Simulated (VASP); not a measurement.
Method: PBEsol GGA with spin-orbit coupling, VASP's PBE PAW potentials (set 64) (plane waves; VASP 6.6.1).

Input for VASP

**KPOINTS_OPT**
```
k-points along high-symmetry lines
8
Line-mode
Reciprocal
  0.000000   0.000000   0.000000 ! GAMMA
  0.500000   0.000000   0.500000 ! X

  0.500000   0.000000   0.500000 ! X
  0.625000   0.250000   0.625000 ! U

  0.375000   0.375000   0.750000 ! K
  0.000000   0.000000   0.000000 ! GAMMA

  0.000000   0.000000   0.000000 ! GAMMA
  0.500000   0.500000   0.500000 ! L

  0.500000   0.500000   0.500000 ! L
  0.500000   0.250000   0.750000 ! W

  0.500000   0.250000   0.750000 ! W
  0.500000   0.000000   0.500000 ! X
```

File POSCAR:
```
EuO
1
    0.0000000000     2.4488789181     2.4488789181
    2.4488789181     0.0000000000     2.4488789181
    2.4488789181     2.4488789181     0.0000000000
Eu O
1 1
Direct
  0.0000000000   0.0000000000   0.0000000000
  0.5000000000   0.5000000000   0.5000000000
```

File KPOINTS:
```
Automatic mesh
0
G
8 8 8
```

**INCAR**
```
ALGO=Normal
EDIFF=1E-6
ENCUT=520
GGA=PS
GGA_COMPAT=.FALSE.
ISMEAR=0
LASPH=.TRUE.
LCHARG=.FALSE.
LMAXMIX=6
LREAL=.FALSE.
LSORBIT=.TRUE.
LWAVE=.FALSE.
MAGMOM=0 0 0 0 0 0
NELM=100
PREC=Accurate
SIGMA=0.05
SYSTEM=EuO
```

POTCAR, in this order: Eu_2 O (PBE.64 set). Program: vasp_ncl.

The 4f electrons are frozen in the core of the lanthanide potential, so 4f levels, which can set the real gap, and their magnetism are missing.

### Question
Estimate the energy per atom (σ→0), band gap (over mesh and band path).

### Answer

```yaml
energy per atom (σ→0): -7.115 eV/atom
band gap (over mesh and band path): 2.29 eV
```

**OSZICAR**
```
...
DAV:  11    -0.142297345737E+02   -0.65931E-04   -0.35919E-04  1906   0.282E-01    0.348E-02
DAV:  12    -0.142297279702E+02    0.66035E-05   -0.13332E-04  1900   0.126E-01    0.200E-02
DAV:  13    -0.142297279689E+02    0.12612E-08   -0.13149E-05  1558   0.427E-02    0.156E-02
DAV:  14    -0.142297253696E+02    0.25993E-05   -0.18593E-05  1704   0.401E-02    0.202E-03
DAV:  15    -0.142297253342E+02    0.35353E-07   -0.54586E-07   832   0.959E-03
   1 F= -.14229725E+02 E0= -.14229725E+02  d E =-.136756E-14  mag=    -0.0000     0.0000    -0.0000
       N       E                     dE             ncg
       N       E                     dE             ncg
```

The compound is EuO in the rock salt structure. It was relaxed first, which changed the volume by -13 %. That makes the cell much smaller than that of real EuO, a miss of this level with frozen 4f electrons, and the gap is that of this too small cell.
